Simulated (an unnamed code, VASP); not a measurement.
# Cross-check of Ir (linear Ir chain, spacing 2.521 A) between VASP and the unnamed code

One calculation is typed for both programs; each brings its own data sets and cutoff. How far apart do they land?

Method: plane waves, with VASP 6.6.1 beside it; single point at PBE, DFT+U, in the unnamed code.

In doubt: warnings of the run leave room for a lower electronic state, so energies may not be the lowest and differences between runs may mislead.

### 1. The starting structure

The cell holds 2 atoms: 2 Ir. Its edges and angles: a = 12.000 Å, b = 12.000 Å, c = 5.042 Å, α = 90.0°, β = 90.0°, γ = 90.0°. It derives from Ir (linear Ir chain, spacing 2.521 A), repeated 1×1×2. As first built, before any earlier steps moved the atoms (in the runner's words): model lattice. Vacuum lies along a and b. The structure's axis is c.

### 2. The unnamed code: single point, PBE, DFT+U

The unnamed code runs on its default PAW (the set named soft_2) files.

With cell and atoms fixed, the geometry can't cause a difference; cores, projectors, grids and the points listed under the comparison can.

Input file input.yaml:

```yaml
crystal:
  lattice:
    - [12.0, 0.0, 0.0]
    - [0.0, 12.0, 0.0]
    - [0.0, 0.0, 5.042]
  atoms:
    - { symbol: Ir, position: [0.5, 0.5, 0.0], spin: 0.6 }
    - { symbol: Ir, position: [0.5, 0.5, 0.5], spin: -0.6 }
hamiltonian:
  xc: pbe
  pseudopotentials: { kind: paw }
  hubbard: { sites: [{ species: Ir, l: d, u_eff: 6.0 }] }
magnetization:
  spin_polarized: true
kpoints:
  mp_grid: { grid: [1, 1, 8] }
scf:
  occupations: { method: gaussian, width: 0.05 }
  n_extra_bands: 6
output:
  forces: true
  eigenvalues: true
  write_density: true
  write_potential: true
  elf: true
  volumetric_format: npy
```

Command:

```
> dft run input.yaml --threads 2 --pin off --max-ram 4608MiB --backend cpu --events-out ev --progress --plain --runs-dir out
```

Numbers of over 12 decimals in the logs are rounded to 6 here.

The log of the run:

```text
Ir: projections on atomic orbitals take those of the free atom [Kr 4d10 4f14] 5s2 5p6 5d7 6s2, of charge +0.00 (hamiltonian.pseudopotentials.projection_atoms); the dataset's partial waves leave at most 8.4e-5 of an orbital's norm unspanned inside its sphere
scf.n_extra_bands = 6 over 17 filled bands (N_el = 34.0): the run solves 23 bands
Engine: dft, aarch64-unknown-linux-gnu
Pseudopotentials: kind: paw
Pseudopotential: Ir, paw, valence charge 17, recommended cutoff 420 eV (normal), Ir.paw
Functional definition: PBE
  parameter kappa = 0.804
  parameter beta = 0.066725
  exchange = pbe_x(kappa = kappa, mu = beta*pi^2/3)
  correlation = pbe_c(beta = beta)
Crystal: 2 atoms, lattice volume = 726.048 Å³
Basis set: ecut = 420 eV, 14185 PW (Γ), exchange–correlation on 162×162×72 points (8 copies of the dense FFT grid, shifted against one another)
Bands: 23, of which v1, the nominal top of the filled ones, is band 17 counted from 1 (16 counted from 0)
Symmetry: 16 space group operations
Space group: P4/mmm (ITA 123), of the structure as read, at distance tolerance 9.0e-5 Å
Magnetic group: BNS 123.348 (UNI 1008), of the structure as read, at distance tolerance 9.0e-5 Å
k-points: 5 of 8
Non-local potential: Ir, projectors of the file, l = 0: 3, l = 1: 2, l = 2: 2, l = 3: 1
PAW form: soft (Blöchl's): semilocal exchange-correlation on the pseudo side does not see the compensation charge
PAW one-centre angular grid: Ir, 590 points (default); XC on 64 Gauss nodes
Initial density: superposition of atomic densities (neutral atoms: chi_scale 0, normalization atom)
Starting moments: Σ|m| = 1.2 μB on 2 of 2 sites
Starting magnetic order: antiferromagnet; a translation exchanges its spin sublattices: spin-degenerate at every k-point
Initial wavefunctions: pseudopotential atomic-orbital guess
Functional: x = pbe(κ = 0.804, μ = 0.219515), c = pbe(β = 0.066725)
SCF iter   1: F=—  HF=-23852.343460 eV  |F-HF|=—  |Δ(HF+E_count)|=         —  Δρ=1.10e-2 (↑1.10e-2 ↓1.10e-2)  dr2=2.96e0  dr2_m=9.71e-2  M=0.000 μB ∫|m|=1.398 μB  β_m=1.00  ethr=3.10e-3  ⟨swp⟩=6.0  Hψ=543  notcnv=0
preconditioner: auto → Resta (q_TF=auto, 1.638 Å⁻¹)  ε∞=2.2  [insulator: Δε(μ)=0.254 eV  Ē_g=5.389 eV  σ=0.050 eV  W_gap=0.50  n_scr=54 (ndim 8)  ℏωp=5.8 eV  f_vac=0.837  D(μ)=11.74/eV (n_scr^D=78)  ε∞_Penn≈2.2  vacuum switching on, ρ_ref=2.1e-3 e/Å³]
spin=Collinear: Resta preconditioning applied to the charge; magnetization (m = ρ↑ − ρ↓) channel mixes plain (no charge-response kernel on spin).
SCF iter   2: F=—  HF=-23852.881941 eV  |F-HF|=—  |Δ(HF+E_count)|=   5.38e-1  Δρ=6.20e-3 (↑6.20e-3 ↓6.20e-3)  dr2=4.67e-1  dr2_m=1.47e-2  M=0.000 μB ∫|m|=1.760 μB  β_m=1.00  ethr=3.10e-3  ⟨swp⟩=2.2  Hψ=221  notcnv=0  defer=1
preconditioner: auto → none  [metal: Δε(μ)=0.027 eV  Ē_g=5.332 eV  σ=0.050 eV  W_gap=0.30  n_scr=54 (ndim 8)  ℏωp=5.8 eV  f_vac=0.838  D(μ)=11.08/eV (n_scr^D=62)]
SCF iter   3: F=—  HF=-23853.388291 eV  |F-HF|=—  |Δ(HF+E_count)|=   5.06e-1  Δρ=3.79e-3 (↑3.79e-3 ↓3.79e-3)  dr2=1.20e-1  dr2_m=2.40e-2  M=0.000 μB ∫|m|=2.207 μB  β_m=1.00  ethr=1.37e-3  ⟨swp⟩=3.0  Hψ=175  notcnv=0  defer=4
SCF iter   4: F=—  HF=-23853.746148 eV  |F-HF|=—  |Δ(HF+E_count)|=   3.58e-1  Δρ=1.83e-3 (↑1.83e-3 ↓1.83e-3)  dr2=7.50e-3  dr2_m=1.79e-2  M=0.000 μB ∫|m|=2.491 μB  β_m=1.00  ethr=3.52e-4  ⟨swp⟩=2.6  Hψ=269  notcnv=0  defer=4
SCF iter   5: F=—  HF=-23854.055029 eV  |F-HF|=—  |Δ(HF+E_count)|=   3.09e-1  Δρ=1.79e-3 (↑1.79e-3 ↓1.79e-3)  dr2=1.27e-2  dr2_m=1.27e-2  M=0.000 μB ∫|m|=2.695 μB  β_m=1.00  ethr=2.21e-5  ⟨swp⟩=2.2  Hψ=200  notcnv=0  defer=4
SCF iter   6: F=—  HF=-23854.303456 eV  |F-HF|=—  |Δ(HF+E_count)|=   2.48e-1  Δρ=1.62e-3 (↑1.62e-3 ↓1.62e-3)  dr2=2.15e-2  dr2_m=7.79e-3  M=0.000 μB ∫|m|=2.849 μB  β_m=1.00  ethr=2.21e-5  ⟨swp⟩=2.0  Hψ=225  notcnv=0  defer=4
SCF iter   7: F=—  HF=-23854.483662 eV  |F-HF|=—  |Δ(HF+E_count)|=   1.80e-1  Δρ=1.66e-3 (↑1.66e-3 ↓1.66e-3)  dr2=1.90e-2  dr2_m=5.24e-3  M=0.000 μB ∫|m|=2.964 μB  β_m=0.30  ethr=2.21e-5  ⟨swp⟩=2.0  Hψ=229  notcnv=0  defer=4
Mixer restart at iter 7: flushing history
spin-set hold released at iteration 7 (site moments contracting): the magnetisation degrees of freedom join the quasi-Newton model from the next iteration; the mixer history was flushed
SCF iter   8: F=—  HF=-23854.606019 eV  |F-HF|=—  |Δ(HF+E_count)|=   1.22e-1  Δρ=1.63e-3 (↑1.63e-3 ↓1.63e-3)  dr2=1.05e-2  dr2_m=9.58e-3  M=0.000 μB ∫|m|=3.043 μB  β_m=0.52  ethr=2.21e-5  ⟨swp⟩=2.4  Hψ=174  notcnv=0  defer=4
SCF iter   9: F=—  HF=-23854.860262 eV  |F-HF|=—  |Δ(HF+E_count)|=   2.54e-1  Δρ=1.53e-3 (↑1.53e-3 ↓1.53e-3)  dr2=3.25e-2  dr2_m=9.89e-3  M=0.000 μB ∫|m|=3.289 μB  β_m=0.57  ethr=2.21e-5  ⟨swp⟩=3.0  Hψ=272  notcnv=0  defer=4
[...]
SCF 1 converged in 16 iterations: F = -23854.890553 eV  dr2 = 7.19e-11
  greatest PAW one-centre occupation: 1.004 electrons in one spin orbital (limit 2), on the Ir atom at site 1 (counted from 0), in its partial waves of l = 1
Symmetry: 8 space group operations
Initial density: read from a saved state, or passed on in memory by an earlier SCF of this step, an earlier step, the calling program or the single point that the run made first
[...]
the translation (0, 0, 0.5) carries every atom to within crystal.symmetry.tolerance of an atom of its element with the starting moment reversed, but both spin channels are solved: the run starts from a saved state that isn't shown to keep it, or this solve from the single point that its walk made first
iter 1 solved again at ethr=6.36e-11 eV; its pass at ethr=3.10e-3 eV (dr2=2.16e-8 eV) is discarded
SCF iter   1: F=—  HF=-23857.960990 eV  |F-HF|=—  |Δ(HF+E_count)|=         —  Δρ=1.12e-6 (↑1.12e-6 ↓1.12e-6)  dr2=2.21e-8  dr2_m=2.30e-9  M=0.000 μB ∫|m|=4.171 μB  β_m=0.30  ethr=6.36e-11  ⟨swp⟩=1.8  Hψ=852  notcnv=0
preconditioner: auto → Resta (q_TF=auto, 1.638 Å⁻¹)  ε∞=1.6  [insulator: Δε(μ)=0.757 eV  Ē_g=7.280 eV  σ=0.050 eV  W_gap=1.00  n_scr=54 (ndim 8)  ℏωp=5.8 eV  f_vac=0.848  D(μ)=0.00/eV (n_scr^D=0)  ε∞_Penn≈1.6  vacuum switching on, ρ_ref=3.8e-3 e/Å³]
spin=Collinear: Resta preconditioning applied to the charge; magnetization (m = ρ↑ − ρ↓) channel mixes plain (no charge-response kernel on spin).
SCF iter   2: F=-23857.960990 eV  HF=-23857.960990 eV  |F-HF|=1.19e-9  |Δ(HF+E_count)|=   4.33e-9  Δρ=6.68e-7 (↑6.67e-7 ↓6.68e-7)  dr2=4.00e-9  dr2_m=1.67e-9  M=0.000 μB ∫|m|=4.171 μB  ethr=6.36e-11  ⟨swp⟩=10.1  Hψ=1239  notcnv=0
SCF 3 converged in 2 iterations: F = -23857.960990 eV  dr2 = 4.00e-9
Symmetry: 4 space group operations
the translation (0, 0, 0.5) carries every atom to within crystal.symmetry.tolerance of an atom of its element with the starting moment reversed, but both spin channels are solved: the run starts from a saved state that isn't shown to keep it, or this solve from the single point that its walk made first
iter 1 solved again at ethr=1.18e-11 eV; its pass at ethr=2.94e-6 eV (dr2=4.00e-9 eV) is discarded
SCF iter   1: F=—  HF=-23857.960990 eV  |F-HF|=—  |Δ(HF+E_count)|=         —  Δρ=6.68e-7 (↑6.67e-7 ↓6.68e-7)  dr2=4.00e-9  dr2_m=1.67e-9  M=0.000 μB ∫|m|=4.171 μB  ethr=1.18e-11  ⟨swp⟩=1.0  Hψ=1096  notcnv=0
spin=Collinear: Resta preconditioning applied to the charge; magnetization (m = ρ↑ − ρ↓) channel mixes plain (no charge-response kernel on spin).
SCF iter   2: F=—  HF=-23857.960863 eV  |F-HF|=—  |Δ(HF+E_count)|=   1.27e-4  Δρ=7.10e-5 (↑7.10e-5 ↓7.10e-5)  dr2=1.14e-5  dr2_m=2.78e-5  M=0.000 μB ∫|m|=4.171 μB  ethr=2.94e-6  ⟨swp⟩=1.0  Hψ=999  notcnv=0
SCF iter   3: F=—  HF=-23857.960989 eV  |F-HF|=—  |Δ(HF+E_count)|=   1.26e-4  Δρ=3.25e-6 (↑3.25e-6 ↓3.25e-6)  dr2=4.30e-7  dr2_m=7.49e-9  M=0.000 μB ∫|m|=4.171 μB  ethr=1.49e-7  ⟨swp⟩=1.0  Hψ=552  notcnv=0
SCF iter   4: F=-23857.960990 eV  HF=-23857.960990 eV  |F-HF|=1.09e-11  |Δ(HF+E_count)|=   8.07e-7  Δρ=2.59e-7 (↑2.59e-7 ↓2.59e-7)  dr2=6.11e-10  dr2_m=2.04e-10  M=0.000 μB ∫|m|=4.171 μB  ethr=2.94e-10  ⟨swp⟩=1.0  Hψ=504  notcnv=0
SCF 4 converged in 4 iterations: F = -23857.960990 eV  dr2 = 6.11e-10
an SCF along what the orbitals of the run's state read of its open shells (or to have them read: on a GPU, or by another smearing), with 12 of the crystal's symmetry operations and the antiferromagnet's anti-translation given up, reached no lower state that the run goes on to. This is no proof of a minimum
WARN: The output density's exchange-correlation potential varies sharply where the density is thin. Do not read a vacuum level from v_tot or v_xc, or from such a field of the output density. On a cell that repeats whose density bears no net charge and no dipole along the vacuum's axis use v_es (v_loc + v_h of the components); under efield.dipole_correction with no amplitude use v_es + v_field, which holds any externa [...]
WARN: an SCF from ferromagnetic starting moments (-1.50, -1.50 Bohr magnetons, atom by atom) was not made, by what the run has read of turns of its moments that order reads lower: the deck asks for what bars it, or types moments that do (magnetization.spin_polarized, in the input reference, names some of the keys), or the run goes by scf.lower_state_search: light, the default, which as a rule tries one only behind a  [...]
SCF converged after 2 iterations
Stability not told: the lowest value that the SCF's own minimisation read on its close, 1.5e-1 (residual 1.3e-3), is positive but too near zero to vouch for directions that it does not look along: no lower mode is shown, and none is ruled out
Magnetization: 0.0000 μB (17.0000 up, 17.0000 down)
Absolute magnetization: 4.1712 μB (∫|ρ↑−ρ↓|, with the PAW one-centre terms)
Spin contamination: 2.1814 ħ² per cell (⟨S²⟩ above its minimum at these occupations)
Per-site moments (μB) at R_I (Å): [(1.542285, 1.0399125), (-1.542285, 1.0399125)]
Free energy (F): -23857.960990 eV
Harris-Foulkes:  -23857.960990 eV  (|F-HF|=1.19e-9)
Internal energy: -23857.960990 eV  (E = F + TS)
E sigma→0 (E₀):  -23857.960990 eV
Fermi energy:    -4.993817 eV
--- Per-component energies (eV) ---
  E_band       = -1134.638745
  E_kinetic    = 1248.865309
  E_local      = -12017.501672  (includes V_loc(G=0)·N_el)
  E_nonlocal   = 156.863930
  E_hartree    = 5290.548145
  E_xc         = -528.019981
  E_vxc        = -588.580116  (∫ρ·V_xc dr)
  E_hubbard    = 1.177120  (on-site DFT+U / exact-exchange correction)
  E_vhub       = -44.989451  (the Hubbard potential's part of the band-sum identity)
  E_paw        = -18451.585714  (= ΣΔE_a)
  E_vpaw       = -470.388957  (= ΣTr[D̂ρ^β])
  E_aug_tail   = 0.000131  (compensation charges beyond the density's cutoff)
  E_ewald      = 441.691742
  E_smearing   = -0.000000  (= −TS)
  E_closure    = -0.000000  (closes the sum)
  Σ components = -23857.960990   (vs F -23857.960990, Δ=0.00e0)
--- Forces (eV/Å), atoms counted from 1 ---
  atom   1  Ir     0.00000000     0.00000000     0.00000000
  atom   2  Ir    -0.00000000     0.00000000     0.00000000
  max |Σ_I F_I| component: 2.52e-29 eV/Å
--- Band table (eV; the first three rows and the last of 10) ---
  k-point 0 ↑: bands = [... 13 lower, -6.8419, -6.3615, -5.5050, -5.3971, -1.2378, -1.1906, -0.5175, -0.0357, ... 2 higher]
  k-point 1 ↑: bands = [... 13 lower, -6.8753, -6.3323, -5.8146, -5.4911, -1.2323, -0.9840, -0.9551, -0.2503, ... 2 higher]
  k-point 2 ↑: bands = [... 13 lower, -6.9629, -6.5181, -6.3490, -5.6781, -2.5375, -1.3731, -0.4126, -0.3996, ... 2 higher]
  k-point 4 ↓: bands = [... 13 lower, -7.6544, -7.6177, -7.1147, -5.3723, -4.6153, -1.6212, -0.4902, 0.9811, ... 2 higher]
Occupation matrices written to <dir>
```

The job ended after 2.3 min (2 threads of Arm Neoverse N1, shared host; peak memory 0.98 GiB).

In the SCF lines HF is the Harris–Foulkes energy and dr2 the Hartree energy of the density residual, in eV; the loop may stop once dr2 is under the threshold and the program's other checks hold. Hψ counts applications of the Hamiltonian.

[end of part 1 of 2]

[Lines on the potential files, build, host, timing and source positions are cut from VASP's logs without a mark.]

[Logs are printed without paths, hosts, clocks, repeated set-up lines and the standing remarks that a program may print on its own settings, such as how far it seeks lower states.]

[Hosts, paths, dates, database ids (printed as entryN), source tags and the programs' standing remarks are cut or masked in the printed files.]
